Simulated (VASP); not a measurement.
Calculation: PBE GGA, VASP's PBE PAW potentials (set 64) (plane waves; VASP).

The input files of a VASP run:

### POSCAR
```
PbS
1
    0.0000000000     2.7784874427     2.7784874427
    2.7784874427     0.0000000000     2.7784874427
    2.7784874427     2.7784874427     0.0000000000
Pb S
1 1
Direct
  0.0000000000   0.0000000000   0.0000000000
  0.5000000000   0.5000000000   0.5000000000
```

### INCAR
```
SYSTEM = PbS
PREC = Accurate
ENCUT = 500
EDIFF = 1E-6
NELM = 100
ALGO = Normal
LREAL = .FALSE.
LASPH = .TRUE.
ISMEAR = 0
SIGMA = 0.05
GGA = PE
LMAXMIX = 4
LWAVE = .FALSE.
LCHARG = .FALSE.
IBRION = 2
ISIF = 3
NSW = 40
EDIFFG = -0.02
PSTRESS = 300
```

**KPOINTS**
```
K-points
0
gamma
 8 8 8
0 0 0
```

POTCAR, in this order: Pb_d S (PBE.64 set). Program: vasp_std.

Energy and stress use the plane-wave basis of the starting cell.

### Question
Estimate the energy per atom (σ→0), volume per atom.

### Answer

| Item | Result |
|---|---|
| energy per atom (σ→0) | -3.875 eV/atom |
| volume per atom | 20.03 Å³/atom |

### OSZICAR
```
...
       N       E                     dE             d eps       ncg     rms          rms(c)
DAV:   1    -0.775174357977E+01    0.17560E-01   -0.35358E-02  1040   0.399E+00    0.220E-01
DAV:   2    -0.775078059826E+01    0.96298E-03   -0.19973E-03  1004   0.102E+00    0.721E-02
DAV:   3    -0.775061770083E+01    0.16290E-03   -0.67974E-04  1010   0.556E-01    0.146E-02
DAV:   4    -0.775062230355E+01   -0.46027E-05   -0.18262E-05   812   0.466E-02    0.638E-03
DAV:   5    -0.775062533497E+01   -0.30314E-05   -0.13838E-06   684   0.158E-02    0.115E-03
DAV:   6    -0.775062558125E+01   -0.24629E-06   -0.37855E-07   418   0.738E-03
   4 F= -.25134449E+00 E0= -.25134449E+00  d E =-.940189E-01
```

The compound is PbS in the rock salt structure. This run relaxes it under an external pressure of 30 GPa, where real PbS has already left the rock salt structure, so the cell is hypothetical. F and E0 in the last line of OSZICAR include the pressure–volume term; the energy per atom in the table doesn't. Symmetry was kept, so distortions that lower it aren't found.
